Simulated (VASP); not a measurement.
All values below come from LDA (Ceperley-Alder, Perdew-Zunger), VASP's LDA PAW potentials (set 64) (plane waves; VASP).

VASP input:

File KPOINTS:
```
Regular mesh
0
G
6 5 4
0 0 0
```

### INCAR
```
# general
SYSTEM  = FeS2
PREC    = Accurate
ENCUT   = 400
LREAL   = .False.
LASPH   = .True.

# electronic loop
EDIFF   = 1E-6
NELM    = 100
ALGO    = Normal
LMAXMIX = 4

# smearing
ISMEAR  = 0
SIGMA   = 0.05

# spin
ISPIN   = 2
MAGMOM  = 2*4.0 4*0.0

# ions
IBRION  = 2
NSW     = 60
ISIF    = 3
EDIFFG  = -0.02

# output
LWAVE   = .False.
LCHARG  = .False.
LORBIT  = 10
```

### POSCAR
```
FeS2
1.0
  3.3198019465   0.0000000000   0.0000000000
  0.0000000000   4.3378557611   0.0000000000
  0.0000000000   0.0000000000   5.2998212549
Fe S
2 4
Cartesian
  0.0000000000   0.0000000000   0.0000000000
  1.6599009733   2.1689278806   2.6499106275
  0.0000000000   0.8968392754   1.9837630956
  1.6599009733   3.0657671559   0.6661475319
  1.6599009733   1.2720886052   4.6336737230
  0.0000000000   3.4410164857   3.3160581593
```

POTCAR, in this order: Fe S (LDA.64 set). Program: vasp_std.

Output

OSZICAR:
```
       N       E                     dE             d eps       ncg     rms          rms(c)
DAV:   1     0.309077859977E+03    0.30908E+03   -0.15038E+04  4056   0.125E+03
DAV:   2    -0.477802669600E+01   -0.31386E+03   -0.30107E+03  4060   0.328E+02
DAV:   3    -0.404290575793E+02   -0.35651E+02   -0.33713E+02  5432   0.118E+02
DAV:   4    -0.422558369723E+02   -0.18268E+01   -0.17964E+01  5300   0.287E+01
DAV:   5    -0.423214944315E+02   -0.65657E-01   -0.65584E-01  5508   0.506E+00    0.370E+01
DAV:   6    -0.550261889518E+02   -0.12705E+02   -0.74832E+01  5784   0.134E+02    0.369E+01
DAV:   7    -0.417169684489E+02    0.13309E+02   -0.47531E+01  5220   0.146E+02    0.121E+01
DAV:   8    -0.422188465587E+02   -0.50188E+00   -0.75124E+00  5288   0.152E+01    0.621E+00
DAV:   9    -0.420741289588E+02    0.14472E+00   -0.41402E-01  6012   0.871E+00    0.262E+00
DAV:  10    -0.420562071032E+02    0.17922E-01   -0.61620E-02  6312   0.285E+00    0.121E+00
DAV:  11    -0.420486636295E+02    0.75435E-02   -0.96323E-03  5732   0.996E-01    0.611E-01
DAV:  12    -0.420486073096E+02    0.56320E-04   -0.18271E-03  6088   0.378E-01    0.220E-01
DAV:  13    -0.420486271167E+02   -0.19807E-04   -0.26341E-04  5996   0.144E-01    0.117E-01
DAV:  14    -0.420486175914E+02    0.95253E-05   -0.38295E-05  6248   0.606E-02    0.488E-02
DAV:  15    -0.420486190353E+02   -0.14439E-05   -0.38686E-06  3936   0.180E-02    0.228E-02
DAV:  16    -0.420486188745E+02    0.16080E-06   -0.89689E-07  2768   0.105E-02
   1 F= -.42048619E+02 E0= -.42048619E+02  d E =-.420486E+02  mag=     0.0005
```

File OUTCAR:
```
------------------------ aborting loop because EDIFF is reached ----------------------------------------
  FORCE on cell =-STRESS in cart. coord.  units (eV):
  Direction    XX          YY          ZZ          XY          YZ          ZX
  --------------------------------------------------------------------------------------
  Total       -0.0172488     -0.0908148     -0.1051271      0.0000000     -0.0000000      0.0000000
  in kB       -0.3620943     -1.9064212     -2.2068704      0.0000000     -0.0000000      0.0000000
  external PRESSURE =      -1.4917953 kB  Pullay stress =       0.0000000 kB
  volume of cell :       76.32
      direct lattice vectors                 reciprocal lattice vectors
     3.319801947  0.000000000  0.000000000     0.301222789  0.000000000  0.000000000
     0.000000000  4.337855761  0.000000000     0.000000000  0.230528643  0.000000000
     0.000000000  0.000000000  5.299821255     0.000000000  0.000000000  0.188685609
  FREE ENERGIE OF THE ION-ELECTRON SYSTEM (eV)
  ---------------------------------------------------
  free  energy   TOTEN  =       -42.0486188745 eV

  energy  without entropy=      -42.0486188745  energy(sigma->0) =      -42.04861887

 total charge

# of ion       s       p       d       tot
------------------------------------------
    1        0.480   0.750   6.626   7.856
    2        0.480   0.750   6.626   7.856
    3        1.345   2.308   0.000   3.653
    4        1.345   2.308   0.000   3.653
    5        1.345   2.308   0.000   3.653
    6        1.345   2.308   0.000   3.653
--------------------------------------------------
tot          6.340  10.730  13.253  30.323

 magnetization (x)

# of ion       s       p       d       tot
------------------------------------------
    1        0.000   0.000   0.000   0.000
    2        0.000   0.000   0.000   0.000
    3       -0.000  -0.000   0.000  -0.000
    4       -0.000  -0.000   0.000  -0.000
    5       -0.000  -0.000   0.000  -0.000
    6       -0.000  -0.000   0.000  -0.000
--------------------------------------------------
tot         -0.000  -0.000   0.000   0.000

 reached required accuracy - stopping structural energy minimisation
```
(Selected blocks of OUTCAR.)

The moments were started parallel, and other spin orders were not tried in this run.

The compound is FeS2 in the marcasite structure. It was relaxed first, which changed the volume by -7 %. The start is the result of an earlier pass.
